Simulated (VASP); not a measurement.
# Tl2Ge3 (P6/mmm) in VASP: reference runs

Reference runs on Tl2Ge3: the cell as given.

Everything below comes from runs of VASP 6.6.1. Logs are shortened: lines on timing, memory, paths and dates and some standing lists are left out, and cuts for length are marked.

**1. The structure**

Symmetry: P6/mmm, No. 191, hexagonal system. Conventional cell: a = 3.937 Å, b = 3.937 Å, c = 9.392 Å, α = 90.00°, β = 90.00°, γ = 120.00°. Around Tl (site symmetry 6mm) lie 1 Tl at 2.73 Å. Around Ge (site symmetry -6m2) lie 6 Ge at 2.27 Å. Around Ge (site symmetry 6/mmm) lie 6 Ge at 2.27 Å.

The cell was built by a generator and needn't be a form met in nature.

**2. Single point, PBE**

File INCAR:

```
PREC = Accurate
ENCUT = 520
EDIFF = 1E-7
ISMEAR = -1
SIGMA = 0.05
LREAL = False
LASPH = True
NELM = 60
ALGO = Normal
ISIF = 2
LWAVE = False
LCHARG = False
GGA = PE
NBANDS = 42
```

File KPOINTS:

```
Automatic mesh
0
Gamma
  8 8 3
```

File POSCAR:

```
Tl2Ge3
1.0
    3.9367708600      0.0000000000      0.0000000000
   -1.9683854300      3.4093435700      0.0000000000
    0.0000000000      0.0000000000      9.3917310400
Tl Ge
2 3
Direct
    0.0000000000      0.0000000000      0.1453568500
    0.0000000000      0.0000000000      0.8546431500
    0.3333333300      0.6666666700      0.5000000000
    0.6666666700      0.3333333300      0.5000000000
    0.0000000000      0.0000000000      0.5000000000
```

Potentials or basis: VASP PAW PBE potentials, release 64 (Tl_d, Ge_d).

The run is started by

```sh
$ cat potpaw_PBE.64/Tl_d/POTCAR potpaw_PBE.64/Ge_d/POTCAR > POTCAR
$ mpirun -np 1 vasp_std > vasp.out
```

OUTCAR:

```text
PREC = Accurate
   ENCUT = 520
   EDIFF = 1E-7
   ISMEAR = -1
   LREAL = False
   LASPH = True
   NELM = 60
   ISIF = 2
   GGA = PE

 ion  position               nearest neighbor table
   1  0.000  0.000  0.145-   2 2.73   5 3.33
   2  0.000  0.000  0.855-   1 2.73   5 3.33
   3  0.333  0.667  0.500-   4 2.27   5 2.27   4 2.27   5 2.27   5 2.27   4 2.27
   4  0.667  0.333  0.500-   3 2.27   5 2.27   3 2.27   5 2.27   5 2.27   3 2.27
   5  0.000  0.000  0.500-   3 2.27   4 2.27   3 2.27   4 2.27   4 2.27   3 2.27   1 3.33   2 3.33

  LATTYP: Found a hexagonal cell.
 ALAT       =     3.9367708600
 C/A-ratio  =     2.3856433036

  Lattice vectors:

 A1 = (   3.9367708600,   0.0000000000,   0.0000000000)
 A2 = (  -1.9683854300,   3.4093435700,   0.0000000000)
 A3 = (   0.0000000000,   0.0000000000,   9.3917310400)

Analysis of symmetry for initial positions (statically):
=====================================================================
 Subroutine PRICEL returns:
 Original cell was already a primitive cell.

 Routine SETGRP: Setting up the symmetry group for a
 hexagonal supercell.

 Subroutine GETGRP returns: Found 24 space group operations
 (whereof 24 operations were pure point group operations)
 out of a pool of 24 trial point group operations.

The static configuration has the point symmetry D_6h.

Analysis of symmetry for dynamics (positions and initial velocities):
=====================================================================
 Subroutine PRICEL returns:
 Original cell was already a primitive cell.

 Routine SETGRP: Setting up the symmetry group for a
 hexagonal supercell.

 Subroutine GETGRP returns: Found 24 space group operations
 (whereof 24 operations were pure point group operations)
 out of a pool of 24 trial point group operations.

The dynamic configuration has the point symmetry D_6h.

 Subroutine INISYM returns: Found 24 space group operations
 (whereof 24 operations are pure point group operations),
 and found     1 'primitive' translations

----------------------------------------------------------------------------------------

                                     Primitive cell

  volume of cell :     126.0540

  direct lattice vectors                    reciprocal lattice vectors
     3.936770860  0.000000000  0.000000000     0.254015292  0.146655797  0.000000000
    -1.968385430  3.409343570  0.000000000     0.000000000  0.293311595  0.000000000
     0.000000000  0.000000000  9.391731040     0.000000000  0.000000000  0.106476644

  length of vectors
     3.936770860  3.936770857  9.391731040     0.293311595  0.293311595  0.106476644

  position of ions in fractional coordinates (direct lattice)
     0.000000000  0.000000000  0.145356850
     0.000000000  0.000000000  0.854643150
     0.333333330  0.666666670  0.500000000
     0.666666670  0.333333330  0.500000000
     0.000000000  0.000000000  0.500000000

  ion indices of the primitive-cell ions
   primitive index   ion index
                 1           1
                 2           2
                 3           3
                 4           4
                 5           5

----------------------------------------------------------------------------------------

 KPOINTS: Automatic mesh

Automatic generation of k-mesh.
 Grid dimensions read from file:
 generate k-points for:    8    8    3

 Generating k-lattice:

  Cartesian coordinates                     Fractional coordinates (reciprocal lattice)
     0.031751912  0.018331975  0.000000000     0.125000000 -0.000000000  0.000000000
     0.000000000  0.036663949  0.000000000     0.000000000  0.125000000  0.000000000
     0.000000000  0.000000000  0.035492215     0.000000000  0.000000000  0.333333333

  Length of vectors
     0.036663949  0.036663949  0.035492215

  Shift w.r.t. Gamma in fractional coordinates (k-lattice)
     0.000000000  0.000000000  0.000000000

 Subroutine IBZKPT returns following result:
 ===========================================

 Found     20 irreducible k-points:

 Following reciprocal coordinates:
            Coordinates               Weight
  0.000000  0.000000  0.000000      1.000000
  0.125000 -0.000000  0.000000      6.000000
  0.250000 -0.000000  0.000000      6.000000
  0.375000  0.000000  0.000000      6.000000
  0.500000 -0.000000  0.000000      3.000000
  0.125000  0.125000  0.000000      6.000000
[... 12 lines left out ...]
  0.250000  0.250000  0.333333     12.000000
  0.375000  0.250000  0.333333     12.000000
   k-points           NKPTS =     20   k-points in BZ     NKDIM =     20   number of bands    NBANDS=     42
   number of dos      NEDOS =    301   number of ions     NIONS =      5
   total plane-waves  NPLWV =  63000
   dimension x,y,z NGX =    30 NGY =   30 NGZ =   70
   dimension x,y,z NGXF=    60 NGYF=   60 NGZF=  140
   ions per type =               2   3
   NGX,Y,Z   is equivalent  to a cutoff of  12.67, 12.67, 12.39 a.u.
   NGXF,Y,Z  is equivalent  to a cutoff of  25.34, 25.34, 24.78 a.u.
 SYSTEM =  unknown system
   PREC   = accura    normal or accurate (medium, high low for compatibility)
   ISTART =      0    job   : 0-new  1-cont  2-samecut
   ICHARG =      2    charge: 1-file 2-atom 10-const
   ISPIN  =      1    spin polarized calculation?
   LNONCOLLINEAR =      F non collinear calculations
   LSORBIT =      F    spin-orbit coupling
   LASPH  =      T    aspherical Exc in radial PAW
   ENCUT  =  520.0 eV  38.22 Ry    6.18 a.u.   7.32  7.32 17.46*2*pi/ulx,y,z
   NELM   =     60;   NELMIN=  2; NELMDL= -5     # of ELM steps
   EDIFF  = 0.1E-06   stopping-criterion for ELM
   LREAL  =      F    real-space projection
   EDIFFG = 0.1E-05   stopping-criterion for IOM
   NSW    =      0    number of steps for IOM
   IBRION =     -1    ionic relax: 0-MD 1-quasi-New 2-CG
   NFREE  =      0    steps in history (QN), initial steepest desc. (CG)
   ISIF   =      2    stress and relaxation
   ISYM   =      2    0-nonsym 1-usesym 2-fastsym
   POTIM  = 0.5000    time-step for ionic-motion
   TEBEG  =    0.0;   TEEND  =   0.0 temperature during run
   PSTRESS=    0.0 pullay stress
   NELECT =      68.0000    total number of electrons
   NUPDOWN=      -1.0000    fix difference up-down
   EMIN   =  10.00;   EMAX   =-10.00  energy-range for DOS
   EFERMI =   0.00;   METHOD = LEGACY
   ISMEAR =    -1;   SIGMA  =   0.05  broadening in eV -4-tet -1-fermi 0-gaus
   EFERMI_NEDOS =   21; number of points for ismear=-14 and -15
   IALGO  =     38    algorithm
   IMIX   =      4    mixing-type and parameters
     AMIX     =   0.40;   BMIX     =  1.00
     AMIX_MAG =   1.60;   BMIX_MAG =  1.00
  volume/ion in A,a.u.               =      25.21       170.13
  Fermi-wavevector in a.u.,A,eV,Ry     =   1.332679  2.518399 24.164407  1.776034
  Thomas-Fermi vector in A             =   2.461596
   LORBIT       =      0    0 simple, 1 ext, 2 COOP (PROOUT), +10 PAW based schemes
   GGA     = PE    functional components
   LHFCALC =     F    Hartree Fock is set to
   AEXX    =    0.0000 exact exchange contribution
   IVDW    =     0    specifies the selected vdW correction
   LEPSILON=     F    determine dielectric tensor
   LRPA    =     F    only Hartree local field effects (RPA)
 non-spin polarized calculation
  energy-cutoff  :      520.00
  volume of cell :      126.05
 maximum number of plane-waves:      3437
 NGX is ok and might be reduce to    30
   NGX = 15   NGY = 15   NGZ = 35

 number of electron      67.9999978 magnetization

 Free energy of the ion-electron system (eV)
  ---------------------------------------------------
  ext. energy  EPLUGINS =         0.00000000
  ---------------------------------------------------
  free energy    TOTEN  =        -9.87584681 eV

  energy without entropy =       -9.86190614  energy(sigma->0) =       -9.86887647

 E-fermi :   5.8398     XC(G=0):  -9.8072

 val. band max:        5.8206957203   @ k =   0.2500   0.1250   0.0000
 cond. band min:       5.8529010659   @ k =   0.2500   0.1250   0.0000
 fundamental gap:      0.0322053456
 Fermi energy:         5.8397868168

 k-point     1 :       0.0000    0.0000    0.0000
  band No.  band energies     occupation
      1     -20.0636      2.00000
      2     -19.8884      2.00000
      3     -19.8884      2.00000
      4     -19.6831      2.00000
      5     -19.6831      2.00000
      6     -19.6737      2.00000
[... 34 lines left out ...]
     41      12.1829      0.00000
     42      12.4051      0.00000

 k-point     2 :       0.1250   -0.0000    0.0000
  band No.  band energies     occupation
      1     -20.0309      2.00000
      2     -19.9019      2.00000
      3     -19.8937      2.00000
      4     -19.8496      2.00000
      5     -19.8354      2.00000
      6     -19.7231      2.00000
[... 34 lines left out ...]
     41      11.7293      0.00000
     42      11.9646      0.00000

 k-point     3 :       0.2500   -0.0000    0.0000
  band No.  band energies     occupation
      1     -20.1167      2.00000
      2     -19.9592      2.00000
      3     -19.9469      2.00000
      4     -19.9345      2.00000
      5     -19.7746      2.00000
      6     -19.7287      2.00000
[... 34 lines left out ...]
     41      10.1189      0.00000
     42      10.8257      0.00000

 k-point     4 :       0.3750    0.0000    0.0000
  band No.  band energies     occupation
      1     -20.2786      2.00000
      2     -20.0006      2.00000
      3     -19.9768      2.00000
      4     -19.8772      2.00000
      5     -19.8083      2.00000
      6     -19.7007      2.00000
[... 664 lines left out ...]
     41      11.4641      0.00000
     42      12.4338      0.00000

 k-point    19 :       0.2500    0.2500    0.3333
  band No.  band energies     occupation
      1     -20.2197      2.00000
      2     -20.2186      2.00000
      3     -20.1258      2.00000
      4     -19.7481      2.00000
      5     -19.7433      2.00000
      6     -19.6430      2.00000
[... 34 lines left out ...]
     41      11.3516      0.00000
     42      12.5958      0.00000

 k-point    20 :       0.3750    0.2500    0.3333
  band No.  band energies     occupation
      1     -20.2746      2.00000
      2     -20.1932      2.00000
      3     -20.1913      2.00000
      4     -19.7520      2.00000
      5     -19.6789      2.00000
      6     -19.6697      2.00000
[... 34 lines left out ...]
     41       9.0210      0.00000
     42      12.5607      0.00000

------------------------ aborting loop because EDIFF is reached ----------------------------------------

  FORCE on cell =-STRESS in cart. coord.  units (eV):
  Direction    XX          YY          ZZ          XY          YZ          ZX
  --------------------------------------------------------------------------------------
  -------------------------------------------------------------------------------------
  Total       33.6410363     33.6410362      3.2754282     -0.0000000     -0.0000000      0.0000000
  in kB      427.5859190    427.5859181     41.6315051     -0.0000000     -0.0000000      0.0000000
  external PRESSURE =     298.9344474 kB  Pullay stress =       0.0000000 kB

 VOLUME and BASIS-vectors are now :
 -----------------------------------------------------------------------------
  energy-cutoff  :      520.00
  volume of cell :      126.05
      direct lattice vectors                 reciprocal lattice vectors
     3.936770860  0.000000000  0.000000000     0.254015292  0.146655797  0.000000000
    -1.968385430  3.409343570  0.000000000     0.000000000  0.293311595  0.000000000
     0.000000000  0.000000000  9.391731040     0.000000000  0.000000000  0.106476644

 POSITION                                       TOTAL-FORCE (eV/Angst)
 -----------------------------------------------------------------------------------
      0.00000      0.00000      1.36515        -0.000000     -0.000000      1.624777
      0.00000      0.00000      8.02658        -0.000000      0.000000     -1.624777
     -0.00000      2.27290      4.69587        -0.000000      0.000000      0.000000
      1.96839      1.13645      4.69587         0.000000     -0.000000      0.000000
      0.00000      0.00000      4.69587        -0.000000      0.000000      0.000000
 -----------------------------------------------------------------------------------
    total drift:                               -0.000000      0.000000      0.000000

  FREE ENERGIE OF THE ION-ELECTRON SYSTEM (eV)
  ---------------------------------------------------
  free  energy   TOTEN  =        -9.8758468063 eV

  energy  without entropy=       -9.8619061368  energy(sigma->0) =       -9.86887647
```

It took 67 s on 1 thread of Intel Xeon 6975P-C (Granite Rapids), shared host; peak memory 0.28 GiB.

What came out:

```yaml
Free_energy: -9.8758 eV
Pressure: 29.9 GPa
Largest_force: 1.625 eV/Å
Band_gap_on_the_k_mesh: none (metal or under the smearing width)
```

Forces in eV/Å, atoms in the order of the input:
```
Tl   0.000  0.000  1.625
Tl   0.000  0.000 -1.625
Ge   0.000  0.000  0.000
Ge   0.000  0.000  0.000
Ge   0.000  0.000  0.000
```

Caveat: the pressure on the cell as given is tens of GPa; forces of over 1 eV/Å show positions far from the minimum, so gaps and moduli don't describe the material at rest. Spin-orbit coupling is left out, which matters for the levels of Tl.
